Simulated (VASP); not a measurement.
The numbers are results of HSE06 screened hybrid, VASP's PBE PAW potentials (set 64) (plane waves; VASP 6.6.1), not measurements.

A VASP calculation is set up with these files.

**POSCAR**
```
Ga33As31
1.0
 11.5222104216   0.0000000000   0.0000000000
  0.0000000000  11.5222104216   0.0000000000
  0.0000000000   0.0000000000  11.5222104216
Ga As
33 31
Cartesian
  5.7607399763  11.5069990033  11.5198596453
  8.6356187365   2.8899492514   0.0124747389
  8.6235856958  11.5043096307   2.8550614927
  0.0132675776  11.5152325099   0.0009427069
  2.8865363554   2.8730301483   0.0118535189
  5.7690091199   5.7546601691   0.0237207066
  8.6538310085   8.6322539619   0.0007287556
  2.8788005093  11.5105242928   2.8885775288
  5.8227145402   2.8326948578   2.9425214946
  7.1123051010   4.4327156516   4.2307708344
  8.6841650249   5.7210929432   2.9304300536
  5.7316830817  11.5025993475   5.7442117296
  8.6916259326   2.7961035069   5.8167926437
  8.6653363700   0.0022107273   8.6418763937
  0.0142264916   5.7604124437  11.5186661367
  2.8885495345   8.6340489068   0.0135806556
  0.0096197610   2.9039041554   2.8607442112
  2.9019473119   5.7552064981   2.8922212136
  5.7670993838   8.6251989700   2.8879374228
 11.5208723611   0.0014318132   5.7892553604
  2.8893045066   2.8927321164   5.7627339536
  5.8081604733   5.7176463862   5.8036663123
  8.6310153726   8.6359306727   5.7551250903
  2.8781918831  11.5153086176   8.6574373843
  5.7371074595   2.9039978160   8.6556358717
  8.6099790979   5.7802260759   8.6456521921
  0.0238784272   8.6499580974   2.8767953797
  0.0009653965   5.7808159197   5.7315356055
  2.8795294642   8.6298326189   5.7768664159
 11.5069344640   2.8612779868   8.6319632761
  2.8726758991   5.7636851017   8.6601509466
  5.7547375027   8.6468815774   8.6643417140
  0.0079323114   8.6388021919   8.6538948081
  7.1968190131   1.4127229379   1.4102812271
 10.1063310456   4.3327066248   1.4119871503
 10.0745470835   1.4421025477   4.2843581498
  1.4407648917   1.4361504884   1.4408749115
  4.3276208836   4.3092426688   1.4498820135
  7.2121238097   7.2044770003   1.4405911459
 10.0909126424  10.0797385156   1.4316725345
  4.2907904571   1.4183158315   4.3219873627
 10.1082020037   7.2457501537   4.3097925363
  7.1589856059   1.4408542326   7.1972785247
 10.0543582731   4.3501895535   7.1778970548
 10.0767466538   1.4472159802  10.0856642963
  1.4511541266   7.1973024528   1.4422526867
  4.3206527819  10.0764677806   1.4447732232
  1.4426879797   4.3234112083   4.3200052141
  4.3200555189   7.2042837958   4.3332769304
  7.1975246229  10.0814784074   4.3186276059
  1.4405345120   1.4471389577   7.1999330795
  4.2897067276   4.3347679425   7.2305892592
  7.1861911774   7.2403887586   7.2278792099
 10.0778247145  10.0795900139   7.1995235974
  4.3164054382   1.4370859167  10.0855708765
  7.1975970896   4.3228167890  10.0861513412
 10.0852771477   7.1988191951  10.0770911080
  1.4323018823  10.0932865737   4.3215034978
  1.4320984035   7.1994006531   7.2070640384
  4.3093143934  10.0786603593   7.2123456192
  1.4265331136   4.3230770158  10.0703605079
  4.3199121941   7.1992493204  10.0967252242
  7.1984677815  10.0929526601  10.0729644479
  1.4428796113  10.0779417905  10.0869867050
```

**INCAR**
```
SYSTEM = Ga33As31
PREC = Normal
ENCUT = 400
EDIFF = 1E-5
NELM = 50
ALGO = Normal
LREAL = Auto
LASPH = .TRUE.
ISMEAR = 0
SIGMA = 0.05
GGA = PE
LMAXMIX = 4
LWAVE = .FALSE.
LCHARG = .FALSE.
NELMIN = 4
ISYM = 0
NELECT = 256.0
HFSCREEN = 0.2
AEXX = 0.25
LHFCALC = .TRUE.
PRECFOCK = Fast
ISIF = 0
```

**KPOINTS**
```
Automatic mesh
0
Gamma
1 1 1
0 0 0
```

POTCAR, in this order: Ga As (PBE.64 set). Program: vasp_gam. Read from the step before: WAVECAR.

The run wrote:

OUTCAR:
```
 ion  position               nearest neighbor table
   1  0.500  0.999  1.000-  34 2.47  63 2.48  47 2.49  55 2.50
   2  0.749  0.251  0.001-  35 2.49  34 2.49  56 2.49  45 2.50
   3  0.748  0.998  0.248-  34 2.48  50 2.49  40 2.49  36 2.51
   4  0.001  0.999  0.000-  64 2.48  37 2.49  40 2.49  45 2.51
   5  0.251  0.249  0.001-  37 2.49  55 2.49  38 2.49  61 2.53
   6  0.501  0.499  0.002-  39 2.49  38 2.49  56 2.49  62 2.51
   7  0.751  0.749  0.000-  39 2.49  57 2.49  40 2.49  63 2.52
   8  0.250  0.999  0.251-  41 2.47  58 2.48  47 2.49  37 2.50
   9  0.505  0.246  0.255-  10 2.43  41 2.50  34 2.50  38 2.58
  10  0.617  0.385  0.367-  11 2.41  22 2.41   9 2.43  13 2.77
  11  0.754  0.497  0.254-  10 2.41  42 2.50  35 2.50  39 2.57
  12  0.497  0.998  0.499-  41 2.48  50 2.49  60 2.49  43 2.51
  13  0.754  0.243  0.505-  43 2.47  36 2.47  44 2.47  10 2.77
  14  0.752  0.000  0.750-  54 2.48  45 2.48  63 2.50  43 2.53
  15  0.001  0.500  1.000-  35 2.47  61 2.48  46 2.49  57 2.50
  16  0.251  0.749  0.001-  46 2.48  62 2.49  47 2.49  64 2.50
  17  0.001  0.252  0.248-  35 2.48  48 2.49  37 2.49  36 2.51
  18  0.252  0.499  0.251-  49 2.49  38 2.49  48 2.49  46 2.51
  19  0.501  0.749  0.251-  39 2.49  49 2.49  50 2.49  47 2.51
  20  1.000  0.000  0.502-  54 2.48  51 2.48  58 2.50  36 2.54
  21  0.251  0.251  0.500-  52 2.49  41 2.49  48 2.49  51 2.50
  22  0.504  0.496  0.504-  10 2.41  53 2.50  52 2.50  49 2.57
  23  0.749  0.750  0.499-  42 2.49  53 2.49  50 2.49  54 2.50
  24  0.250  0.999  0.751-  64 2.48  55 2.49  60 2.49  51 2.51
  25  0.498  0.252  0.751-  52 2.48  56 2.49  55 2.49  43 2.51
  26  0.747  0.502  0.750-  53 2.48  56 2.49  57 2.50  44 2.51
  27  0.002  0.751  0.250-  42 2.47  58 2.48  46 2.49  40 2.50
  28  0.000  0.502  0.497-  42 2.48  48 2.49  59 2.50  44 2.51
  29  0.250  0.749  0.501-  59 2.49  49 2.49  60 2.49  58 2.52
  30  0.999  0.248  0.749-  45 2.48  51 2.48  61 2.51  44 2.54
  31  0.249  0.500  0.752-  52 2.47  61 2.48  62 2.49  59 2.50
  32  0.499  0.750  0.752-  53 2.47  63 2.48  62 2.49  60 2.50
  33  0.001  0.750  0.751-  64 2.49  57 2.49  59 2.49  54 2.51
  34  0.625  0.123  0.122-   1 2.47   3 2.48   2 2.49   9 2.50
  35  0.877  0.376  0.123-  15 2.47  17 2.48   2 2.49  11 2.50
  36  0.874  0.125  0.372-  13 2.47   3 2.51  17 2.51  20 2.54
  37  0.125  0.125  0.125-   4 2.49   5 2.49  17 2.49   8 2.50
  38  0.376  0.374  0.126-   6 2.49  18 2.49   5 2.49   9 2.58
  39  0.626  0.625  0.125-   7 2.49   6 2.49  19 2.49  11 2.57
  40  0.876  0.875  0.124-   4 2.49   7 2.49   3 2.49  27 2.50
  41  0.372  0.123  0.375-   8 2.47  12 2.48  21 2.49   9 2.50
  42  0.877  0.629  0.374-  27 2.47  28 2.48  23 2.49  11 2.50
  43  0.621  0.125  0.625-  13 2.47  12 2.51  25 2.51  14 2.53
  44  0.873  0.378  0.623-  13 2.47  26 2.51  28 2.51  30 2.54
  45  0.875  0.126  0.875-  30 2.48  14 2.48   2 2.50   4 2.51
  46  0.126  0.625  0.125-  16 2.48  27 2.49  15 2.49  18 2.51
  47  0.375  0.875  0.125-  16 2.49   1 2.49   8 2.49  19 2.51
  48  0.125  0.375  0.375-  28 2.49  17 2.49  18 2.49  21 2.49
  49  0.375  0.625  0.376-  18 2.49  29 2.49  19 2.49  22 2.57
  50  0.625  0.875  0.375-   3 2.49  12 2.49  23 2.49  19 2.49
  51  0.125  0.126  0.625-  20 2.48  30 2.48  21 2.50  24 2.51
  52  0.372  0.376  0.628-  31 2.47  25 2.48  21 2.49  22 2.50
  53  0.624  0.628  0.627-  32 2.47  26 2.48  23 2.49  22 2.50
  54  0.875  0.875  0.625-  20 2.48  14 2.48  23 2.50  33 2.51
  55  0.375  0.125  0.875-  24 2.49   5 2.49  25 2.49   1 2.50
  56  0.625  0.375  0.875-  25 2.49  26 2.49   2 2.49   6 2.49
  57  0.875  0.625  0.875-  33 2.49   7 2.49  26 2.50  15 2.50
  58  0.124  0.876  0.375-  27 2.48   8 2.48  20 2.50  29 2.52
  59  0.124  0.625  0.625-  29 2.49  33 2.49  28 2.50  31 2.50
  60  0.374  0.875  0.626-  24 2.49  29 2.49  12 2.49  32 2.50
  61  0.124  0.375  0.874-  31 2.48  15 2.48  30 2.51   5 2.53
  62  0.375  0.625  0.876-  16 2.49  32 2.49  31 2.49   6 2.51
  63  0.625  0.876  0.874-  32 2.48   1 2.48  14 2.50   7 2.52
  64  0.125  0.875  0.875-  24 2.48   4 2.48  33 2.49  16 2.50
 Subroutine IBZKPT returns following result:
 Found      1 irreducible k-points:

 Following reciprocal coordinates:
            Coordinates               Weight
  0.000000  0.000000  0.000000      1.000000
 Subroutine IBZKPT_HF returns following result:
   k-points           NKPTS =      1   k-points in BZ     NKDIM =      1   number of bands    NBANDS=    162
   number of dos      NEDOS =    301   number of ions     NIONS =     64
   total plane-waves  NPLWV = 175616
...
```

File OSZICAR:
```
       N       E                     dE             d eps       ncg     rms          rms(c)
DAV:   1    -0.301914993776E+03   -0.30191E+03   -0.21915E+01   324   0.126E+01    0.133E+01
DAV:   2    -0.302241970090E+03   -0.32698E+00   -0.92145E-01   351   0.146E+00    0.862E+00
DAV:   3    -0.302007168404E+03    0.23480E+00   -0.38802E-01   351   0.116E+00    0.516E+00
DAV:   4    -0.302000313708E+03    0.68547E-02   -0.64782E-01   351   0.807E-01    0.320E+00
DAV:   5    -0.302123778166E+03   -0.12346E+00   -0.63370E-01   342   0.605E-01    0.250E+00
DAV:   6    -0.301946662845E+03    0.17712E+00   -0.39513E-01   342   0.110E+00    0.140E+00
DAV:   7    -0.302024385709E+03   -0.77723E-01   -0.11236E+00   351   0.778E-01    0.115E+00
DAV:   8    -0.302108702094E+03   -0.84316E-01   -0.49896E-01   333   0.756E-01    0.120E+00
DAV:   9    -0.301979420600E+03    0.12928E+00   -0.29225E-01   360   0.967E-01    0.667E-01
DAV:  10    -0.302016841036E+03   -0.37420E-01   -0.63333E-01   351   0.639E-01    0.922E-01
DAV:  11    -0.302095978701E+03   -0.79138E-01   -0.45847E-01   333   0.592E-01    0.134E+00
DAV:  12    -0.301951806527E+03    0.14417E+00   -0.34020E-01   378   0.972E-01    0.577E-01
DAV:  13    -0.302046504113E+03   -0.94698E-01   -0.94682E-01   351   0.603E-01    0.108E+00
DAV:  14    -0.302087077528E+03   -0.40573E-01   -0.38682E-01   333   0.729E-01    0.112E+00
DAV:  15    -0.301977813504E+03    0.10926E+00   -0.27213E-01   360   0.899E-01    0.555E-01
DAV:  16    -0.302032726767E+03   -0.54913E-01   -0.63912E-01   351   0.546E-01    0.993E-01
DAV:  17    -0.302080544502E+03   -0.47818E-01   -0.38091E-01   333   0.634E-01    0.127E+00
DAV:  18    -0.301951736710E+03    0.12881E+00   -0.36393E-01   378   0.942E-01    0.446E-01
DAV:  19    -0.302063967218E+03   -0.11223E+00   -0.89043E-01   351   0.519E-01    0.111E+00
DAV:  20    -0.302072802943E+03   -0.88357E-02   -0.32354E-01   333   0.745E-01    0.107E+00
DAV:  21    -0.301975702125E+03    0.97101E-01   -0.27514E-01   351   0.868E-01    0.459E-01
DAV:  22    -0.302046632199E+03   -0.70930E-01   -0.66127E-01   351   0.485E-01    0.108E+00
DAV:  23    -0.302066669072E+03   -0.20037E-01   -0.33061E-01   333   0.684E-01    0.122E+00
DAV:  24    -0.301951954058E+03    0.11472E+00   -0.40657E-01   360   0.925E-01    0.364E-01
DAV:  25    -0.302078733850E+03   -0.12678E+00   -0.85065E-01   351   0.464E-01    0.114E+00
DAV:  26    -0.302060911677E+03    0.17822E-01   -0.27825E-01   333   0.764E-01    0.103E+00
DAV:  27    -0.301974515230E+03    0.86396E-01   -0.28544E-01   360   0.843E-01    0.381E-01
DAV:  28    -0.302058994734E+03   -0.84480E-01   -0.67847E-01   342   0.437E-01    0.116E+00
DAV:  29    -0.302053642358E+03    0.53524E-02   -0.29443E-01   333   0.728E-01    0.117E+00
DAV:  30    -0.301953602143E+03    0.10004E+00   -0.45621E-01   351   0.910E-01    0.339E-01
DAV:  31    -0.302090234557E+03   -0.13663E+00   -0.81132E-01   351   0.434E-01    0.116E+00
DAV:  32    -0.302050686676E+03    0.39548E-01   -0.24693E-01   351   0.781E-01    0.993E-01
DAV:  33    -0.301974533611E+03    0.76153E-01   -0.29929E-01   360   0.819E-01    0.324E-01
DAV:  34    -0.302069517044E+03   -0.94983E-01   -0.68507E-01   342   0.398E-01    0.121E+00
DAV:  35    -0.302041702692E+03    0.27814E-01   -0.26730E-01   333   0.762E-01    0.113E+00
DAV:  36    -0.301956655503E+03    0.85047E-01   -0.50582E-01   360   0.894E-01    0.365E-01
DAV:  37    -0.302098587814E+03   -0.14193E+00   -0.77133E-01   351   0.424E-01    0.118E+00
DAV:  38    -0.302041555575E+03    0.57032E-01   -0.22840E-01   360   0.800E-01    0.959E-01
DAV:  39    -0.301975684070E+03    0.65872E-01   -0.31611E-01   360   0.798E-01    0.295E-01
DAV:  40    -0.302078310869E+03   -0.10263E+00   -0.68018E-01   351   0.369E-01    0.125E+00
DAV:  41    -0.302030601710E+03    0.47709E-01   -0.24648E-01   351   0.789E-01    0.108E+00
DAV:  42    -0.301961083381E+03    0.69518E-01   -0.55369E-01   360   0.874E-01    0.420E-01
DAV:  43    -0.302104367081E+03   -0.14328E+00   -0.72900E-01   360   0.429E-01    0.119E+00
DAV:  44    -0.302032955668E+03    0.71411E-01   -0.21907E-01   360   0.819E-01    0.925E-01
DAV:  45    -0.301977920143E+03    0.55036E-01   -0.33627E-01   360   0.778E-01    0.300E-01
DAV:  46    -0.302085634309E+03   -0.10771E+00   -0.66426E-01   351   0.351E-01    0.128E+00
DAV:  47    -0.302019728761E+03    0.65906E-01   -0.23171E-01   351   0.812E-01    0.104E+00
DAV:  48    -0.301967137377E+03    0.52591E-01   -0.60149E-01   360   0.852E-01    0.490E-01
DAV:  49    -0.302108018902E+03   -0.14088E+00   -0.68199E-01   351   0.445E-01    0.119E+00
DAV:  50    -0.302024501107E+03    0.83518E-01   -0.21525E-01   360   0.834E-01
   1 F= -.30202450E+03 E0= -.30202424E+03  d E =-.518157E-03
```

### OUTCAR
```
------------------------ aborting loop EDIFF was not reached (unconverged)  ----------------------------
  volume of cell :     1529.70
      direct lattice vectors                 reciprocal lattice vectors
    11.522210422  0.000000000  0.000000000     0.086788903  0.000000000  0.000000000
     0.000000000 11.522210422  0.000000000     0.000000000  0.086788903  0.000000000
     0.000000000  0.000000000 11.522210422     0.000000000  0.000000000  0.086788903
  FREE ENERGIE OF THE ION-ELECTRON SYSTEM (eV)
  ---------------------------------------------------
  free  energy   TOTEN  =      -302.0245011068 eV

  energy  without entropy=     -302.0239829499  energy(sigma->0) =     -302.02424203

  exchange ACFDT corr.  =         0.00000000  see jH, gK, PRB 81, 115126
```
(Selected blocks of OUTCAR.)

### stdout
```
...
DAV:  31    -0.302090234557E+03   -0.13663E+00   -0.81132E-01   351   0.434E-01    0.116E+00
DAV:  32    -0.302050686676E+03    0.39548E-01   -0.24693E-01   351   0.781E-01    0.993E-01
DAV:  33    -0.301974533611E+03    0.76153E-01   -0.29929E-01   360   0.819E-01    0.324E-01
DAV:  34    -0.302069517044E+03   -0.94983E-01   -0.68507E-01   342   0.398E-01    0.121E+00
DAV:  35    -0.302041702692E+03    0.27814E-01   -0.26730E-01   333   0.762E-01    0.113E+00
DAV:  36    -0.301956655503E+03    0.85047E-01   -0.50582E-01   360   0.894E-01    0.365E-01
DAV:  37    -0.302098587814E+03   -0.14193E+00   -0.77133E-01   351   0.424E-01    0.118E+00
DAV:  38    -0.302041555575E+03    0.57032E-01   -0.22840E-01   360   0.800E-01    0.959E-01
DAV:  39    -0.301975684070E+03    0.65872E-01   -0.31611E-01   360   0.798E-01    0.295E-01
DAV:  40    -0.302078310869E+03   -0.10263E+00   -0.68018E-01   351   0.369E-01    0.125E+00
DAV:  41    -0.302030601710E+03    0.47709E-01   -0.24648E-01   351   0.789E-01    0.108E+00
DAV:  42    -0.301961083381E+03    0.69518E-01   -0.55369E-01   360   0.874E-01    0.420E-01
DAV:  43    -0.302104367081E+03   -0.14328E+00   -0.72900E-01   360   0.429E-01    0.119E+00
DAV:  44    -0.302032955668E+03    0.71411E-01   -0.21907E-01   360   0.819E-01    0.925E-01
DAV:  45    -0.301977920143E+03    0.55036E-01   -0.33627E-01   360   0.778E-01    0.300E-01
DAV:  46    -0.302085634309E+03   -0.10771E+00   -0.66426E-01   351   0.351E-01    0.128E+00
DAV:  47    -0.302019728761E+03    0.65906E-01   -0.23171E-01   351   0.812E-01    0.104E+00
DAV:  48    -0.301967137377E+03    0.52591E-01   -0.60149E-01   360   0.852E-01    0.490E-01
DAV:  49    -0.302108018902E+03   -0.14088E+00   -0.68199E-01   351   0.445E-01    0.119E+00
DAV:  50    -0.302024501107E+03    0.83518E-01   -0.21525E-01   360   0.834E-01

 -----------------------------------------------------------------------------
|                                                                             |
|           W    W    AA    RRRRR   N    N  II  N    N   GGGG   !!!           |
|           W    W   A  A   R    R  NN   N  II  NN   N  G    G  !!!           |
|           W    W  A    A  R    R  N N  N  II  N N  N  G       !!!           |
|           W WW W  AAAAAA  RRRRR   N  N N  II  N  N N  G  GGG   !            |
|           WW  WW  A    A  R   R   N   NN  II  N   NN  G    G                |
|           W    W  A    A  R    R  N    N  II  N    N   GGGG   !!!           |
|                                                                             |
|     The electronic self-consistency was not achieved in the given           |
|     number of steps (NELM). The forces and other quantities evaluated       |
|     might not be reliable so examine the results carefully. If you find     |
|     spurious results, we suggest increasing NELM, if you were close to      |
|     convergence or switching to a different ALGO or adjusting the           |
|     density mixing parameters otherwise.                                    |
|                                                                             |
 -----------------------------------------------------------------------------

   1 F= -.30202450E+03 E0= -.30202424E+03  d E =-.518157E-03
```

The run did not converge; its last values are not results.

The cell is charged, with a uniform compensating background. The supercell is sampled at Γ alone, which is coarse: total energies, pressure and levels can be off, energies of defects by several tenths of an eV.

The cell is a supercell with a defect, built from GaAs (zinc blende): Ga_As, charge -2. The cell's shape comes from a PBE relaxation. The run is not spin-polarised, so no state with unpaired spins was tried.
